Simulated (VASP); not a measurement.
Data:

```xyz
6
Lattice="3.1881 0.0000 0.0000 -1.5941 2.7610 0.0000 0.0000 0.0000 28.5880" Properties=species:S:1:pos:R:3 pbc="T T T"
W      1.5941     0.9203    10.8156
W      0.0000     1.8407    17.7723
S      0.0000     1.8407    12.5965
S      0.0000     1.8407     9.0347
S      1.5941     0.9203    19.5532
S      1.5941     0.9203    15.9914
```

Method: PBE GGA, VASP's PBE PAW potentials (set 64) (plane waves; VASP). Run with PREC = Normal, EDIFF = 1E-5, 400 eV cut-off, 12×12×1 Γ-centred mesh, Gaussian smearing of 0.050 eV, potentials W_sv S.

**Question.** The ions and cell shape at fixed volume are relaxed. Which structure does the run end with?

**Answer.** 
```xyz
6
Lattice="3.1853 0.0000 0.0000 -1.5927 2.7586 0.0000 0.0000 0.0000 28.6382" Properties=species:S:1:pos:R:3 pbc="T T T"
W      1.5927     0.9195    10.8305
W      0.0000     1.8390    17.8077
S      0.0000     1.8390    12.4036
S      0.0000     1.8390     9.2583
S      1.5927     0.9195    19.3800
S      1.5927     0.9195    16.2346
```

**Question.** How much energy does the relaxation gain?

**Answer.** The energy (σ→0) changes by -238.8 meV/atom, in 13 ionic steps.

| step | E(σ→0) (eV) | max force (eV/Å) | pressure (GPa) | volume (Å³) |
|---|---|---|---|---|
| 1 | -45.9177 | 3.107 | -7.37 | 251.64 |
| 2 | -46.9784 | 0.525 | -2.13 | 251.64 |
| 3 | -47.1126 | 0.634 | -3.77 | 251.64 |
| 4 | -47.1131 | 0.569 | -3.68 | 251.64 |
| 5 | -47.2267 | 0.290 | -2.51 | 251.64 |
| 6 | -47.3257 | 0.288 | -0.09 | 251.64 |
| 7 | -47.3279 | 0.426 | 0.42 | 251.64 |
| 8 | -47.3219 | 0.429 | -0.07 | 251.64 |
| 9 | -47.3503 | 0.058 | 0.18 | 251.64 |
| 10 | -47.3503 | 0.065 | 0.17 | 251.64 |
| 11 | -47.3504 | 0.076 | 0.08 | 251.64 |
| 12 | -47.3505 | 0.035 | 0.13 | 251.64 |
| 13 | -47.3506 | 0.025 | 0.03 | 251.64 |

The cell is a sheet with vacuum, built from WS2 (2H layered).
